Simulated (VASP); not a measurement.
Calculation: r2SCAN meta-GGA, VASP's PBE PAW potentials (set 64) (plane waves; VASP 6.6.1).

A VASP calculation is set up with these files.

KPOINTS_OPT:
```
k-points along high-symmetry lines
10
Line-mode
Reciprocal
  0.000000   0.000000   0.000000 ! GAMMA
  0.500000   0.000000   0.500000 ! X

  0.500000   0.000000   0.500000 ! X
  0.625000   0.250000   0.625000 ! U

  0.375000   0.375000   0.750000 ! K
  0.000000   0.000000   0.000000 ! GAMMA

  0.000000   0.000000   0.000000 ! GAMMA
  0.500000   0.500000   0.500000 ! L

  0.500000   0.500000   0.500000 ! L
  0.500000   0.250000   0.750000 ! W

  0.500000   0.250000   0.750000 ! W
  0.500000   0.000000   0.500000 ! X
```

INCAR:
```
SYSTEM = W
PREC = Accurate
ENCUT = 400
EDIFF = 1E-7
NELM = 100
ALGO = Normal
LREAL = .FALSE.
LASPH = .TRUE.
ISMEAR = -5
METAGGA = R2SCAN
LMIXTAU = .TRUE.
LMAXMIX = 6
LWAVE = .FALSE.
LCHARG = .FALSE.
LORBIT = 11
NEDOS = 601
ISIF = 2
```

File KPOINTS:
```
Automatic mesh
0
Gamma
17 17 17
0 0 0
```

File POSCAR:
```
W
1
    0.0000000000     2.0110908222     2.0110908222
    2.0110908222     0.0000000000     2.0110908222
    2.0110908222     2.0110908222     0.0000000000
W
1
Direct
  0.0000000000   0.0000000000   0.0000000000
```

POTCAR, in this order: W_sv (PBE.64 set). Program: vasp_std.

Output

### OSZICAR
```
       N       E                     dE             d eps       ncg     rms          rms(c)
DAV:   1     0.262711093622E+02    0.26271E+02   -0.70601E+03  3673   0.125E+03
DAV:   2    -0.536600408432E+02   -0.79931E+02   -0.77550E+02  3951   0.303E+02
DAV:   3    -0.550982977263E+02   -0.14383E+01   -0.14214E+01  4113   0.411E+01
DAV:   4    -0.551063684381E+02   -0.80707E-02   -0.80721E-02  3882   0.324E+00
DAV:   5    -0.551064337842E+02   -0.65346E-04   -0.65336E-04  4083   0.301E-01    0.210E+01
DAV:   6    -0.503074184906E+02    0.47990E+01   -0.22793E+00  3738   0.220E+01    0.413E+00
DAV:   7    -0.509270344083E+02   -0.61962E+00   -0.16447E-01  3639   0.495E+00    0.258E+00
DAV:   8    -0.505319809633E+02    0.39505E+00   -0.38070E-01  3705   0.824E+00    0.255E+00
DAV:   9    -0.507645394159E+02   -0.23256E+00   -0.10107E-01  4011   0.289E+00    0.132E+00
DAV:  10    -0.507929237196E+02   -0.28384E-01   -0.80858E-03  3687   0.115E+00    0.670E-01
DAV:  11    -0.507962130212E+02   -0.32893E-02   -0.29989E-03  3825   0.731E-01    0.694E-02
DAV:  12    -0.507960890433E+02    0.12398E-03   -0.23233E-04  3708   0.201E-01    0.442E-02
DAV:  13    -0.507961889079E+02   -0.99865E-04   -0.73083E-05  3684   0.114E-01    0.229E-02
DAV:  14    -0.507961725777E+02    0.16330E-04   -0.10308E-05  3813   0.398E-02    0.164E-02
DAV:  15    -0.507961788893E+02   -0.63116E-05   -0.41688E-06  3897   0.289E-02    0.623E-03
DAV:  16    -0.507961785614E+02    0.32787E-06   -0.15025E-06  3756   0.131E-02    0.352E-03
DAV:  17    -0.507961800265E+02   -0.14651E-05   -0.13983E-07  2977   0.527E-03    0.934E-04
DAV:  18    -0.507961799725E+02    0.53995E-07   -0.11611E-08  1848   0.158E-03
   1 F= -.50796180E+02 E0= -.50796180E+02  d E =0.000000E+00
       N       E                     dE             ncg
```

### OUTCAR
```
------------------------ aborting loop because EDIFF is reached ----------------------------------------
  FORCE on cell =-STRESS in cart. coord.  units (eV):
  Direction    XX          YY          ZZ          XY          YZ          ZX
  --------------------------------------------------------------------------------------
  Total        0.0126946      0.0126946      0.0126946     -0.0000000      0.0000000     -0.0000000
  in kB        1.2502752      1.2502752      1.2502752     -0.0000000      0.0000000     -0.0000000
  external PRESSURE =       1.2502752 kB  Pullay stress =       0.0000000 kB
  volume of cell :       16.27
      direct lattice vectors                 reciprocal lattice vectors
     0.000000000  2.011090822  2.011090822    -0.248621293  0.248621293  0.248621293
     2.011090822  0.000000000  2.011090822     0.248621293 -0.248621293  0.248621293
     2.011090822  2.011090822  0.000000000     0.248621293  0.248621293 -0.248621293
 POSITION                                       TOTAL-FORCE (eV/Angst)
 -----------------------------------------------------------------------------------
      0.00000      0.00000      0.00000         0.000000     -0.000000      0.000000
 -----------------------------------------------------------------------------------
    total drift:                               -0.000000     -0.000000     -0.000000
  FREE ENERGIE OF THE ION-ELECTRON SYSTEM (eV)
  ---------------------------------------------------
  free  energy   TOTEN  =       -50.7961799725 eV

  energy  without entropy=      -50.7961799725  energy(sigma->0) =      -50.79617997

 total charge

# of ion       s       p       d       tot
------------------------------------------
    1        2.401   6.329   3.291  12.022
```
(Selected blocks of OUTCAR.)

For a metal the tetrahedron method with Blöchl corrections gives inexact stress and forces.

The structure comes from a measured W entry (Fm-3m) of the Crystallography Open Database, whose conditions weren't checked. It was relaxed first. This is fcc tungsten, not the stable bcc phase of the bulk metal.
